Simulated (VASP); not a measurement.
Level of theory: PBE GGA with spin-orbit coupling, VASP's PBE PAW potentials (set 64) (plane waves; VASP 6.6.1).

Input for VASP

**KPOINTS_OPT**
```
k-points along high-symmetry lines
8
Line-mode
Reciprocal
  0.000000   0.000000   0.000000 ! GAMMA
  0.500000   0.000000   0.500000 ! X

  0.500000   0.000000   0.500000 ! X
  0.625000   0.250000   0.625000 ! U

  0.375000   0.375000   0.750000 ! K
  0.000000   0.000000   0.000000 ! GAMMA

  0.000000   0.000000   0.000000 ! GAMMA
  0.500000   0.500000   0.500000 ! L

  0.500000   0.500000   0.500000 ! L
  0.500000   0.250000   0.750000 ! W

  0.500000   0.250000   0.750000 ! W
  0.500000   0.000000   0.500000 ! X
```

INCAR:
```
SYSTEM = TiN
PREC = Accurate; ENCUT = 520; LREAL = F
LASPH = T
EDIFF = 1E-6; NELM = 100; ALGO = Normal
LMAXMIX = 4
ISMEAR = 0; SIGMA = 0.05
GGA = PE; GGA_COMPAT = F
MAGMOM = 6*0; LSORBIT = T
LWAVE = F; LCHARG = F
```

File KPOINTS:
```
Automatic mesh
0
Gamma
 13 13 13
0 0 0
```

File POSCAR:
```
TiN
4.2487880
  0.0000000000   0.5000000242   0.5000000242
  0.5000000242   0.0000000000   0.5000000242
  0.5000000242   0.5000000242   0.0000000000
Ti N
1 1
Cart
  0.0000000000   0.0000000000   0.0000000000
  0.5000000242   0.5000000242   0.5000000242
```

POTCAR, in this order: Ti_sv N (PBE.64 set). Program: vasp_ncl.

Output

File OSZICAR:
```
       N       E                     dE             d eps       ncg     rms          rms(c)
DAV:   1     0.198846555085E+03    0.19885E+03   -0.86078E+03  4032   0.177E+03
DAV:   2    -0.481642430047E+00   -0.19933E+03   -0.19063E+03  4400   0.508E+02
DAV:   3    -0.236450294674E+02   -0.23163E+02   -0.22736E+02  6168   0.159E+02
DAV:   4    -0.247871417674E+02   -0.11421E+01   -0.11257E+01  5680   0.312E+01
DAV:   5    -0.248219278864E+02   -0.34786E-01   -0.34784E-01  5184   0.469E+00    0.183E+01
DAV:   6    -0.198401515625E+02    0.49818E+01   -0.30835E+01  5048   0.713E+01    0.594E+00
DAV:   7    -0.196713073633E+02    0.16884E+00   -0.42565E+00  4824   0.247E+01    0.504E+00
DAV:   8    -0.196424067409E+02    0.28901E-01   -0.21915E-01  4752   0.583E+00    0.255E+00
DAV:   9    -0.196425479182E+02   -0.14118E-03   -0.60936E-02  5216   0.255E+00    0.564E-01
DAV:  10    -0.196442770726E+02   -0.17292E-02   -0.14108E-02  5312   0.187E+00    0.175E-01
DAV:  11    -0.196438795115E+02    0.39756E-03   -0.17547E-03  5632   0.448E-01    0.555E-02
DAV:  12    -0.196438855625E+02   -0.60509E-05   -0.14800E-04  4432   0.121E-01    0.323E-02
DAV:  13    -0.196438809972E+02    0.45652E-05   -0.21949E-05  4976   0.493E-02    0.171E-02
DAV:  14    -0.196438770324E+02    0.39649E-05   -0.20585E-05  4424   0.747E-02    0.535E-03
DAV:  15    -0.196438771536E+02   -0.12120E-06   -0.29324E-06  3832   0.239E-02
   1 F= -.19643877E+02 E0= -.19643018E+02  d E =-.171877E-02  mag=    -0.0000    -0.0000    -0.0000
       N       E                     dE             ncg
```

File OUTCAR:
```
------------------------ aborting loop because EDIFF is reached ----------------------------------------
  FORCE on cell =-STRESS in cart. coord.  units (eV):
  Direction    XX          YY          ZZ          XY          YZ          ZX
  --------------------------------------------------------------------------------------
  Total       -0.0023448     -0.0023448     -0.0023448     -0.0000000     -0.0000000     -0.0000000
  in kB       -0.1959217     -0.1959217     -0.1959217     -0.0000000     -0.0000000     -0.0000000
  external PRESSURE =      -0.1959217 kB  Pullay stress =       0.0000000 kB
  volume of cell :       19.17
      direct lattice vectors                 reciprocal lattice vectors
     0.000000000  2.124394103  2.124394103    -0.235361226  0.235361226  0.235361226
     2.124394103  0.000000000  2.124394103     0.235361226 -0.235361226  0.235361226
     2.124394103  2.124394103  0.000000000     0.235361226  0.235361226 -0.235361226
 POSITION                                       TOTAL-FORCE (eV/Angst)
 -----------------------------------------------------------------------------------
      0.00000      0.00000      0.00000         0.000000      0.000000      0.000000
      2.12439      2.12439      2.12439        -0.000000      0.000000     -0.000000
 -----------------------------------------------------------------------------------
    total drift:                               -0.000000     -0.000000     -0.000000
  FREE ENERGIE OF THE ION-ELECTRON SYSTEM (eV)
  ---------------------------------------------------
  free  energy   TOTEN  =       -19.6438771536 eV

  energy  without entropy=      -19.6421583821  energy(sigma->0) =      -19.64301777

 Ion:    1  E_soc:     -0.0104689

 Ion:    2  E_soc:     -0.0000865
```
(Selected blocks of OUTCAR.)

The compound is TiN in the rock salt structure. It was relaxed first.
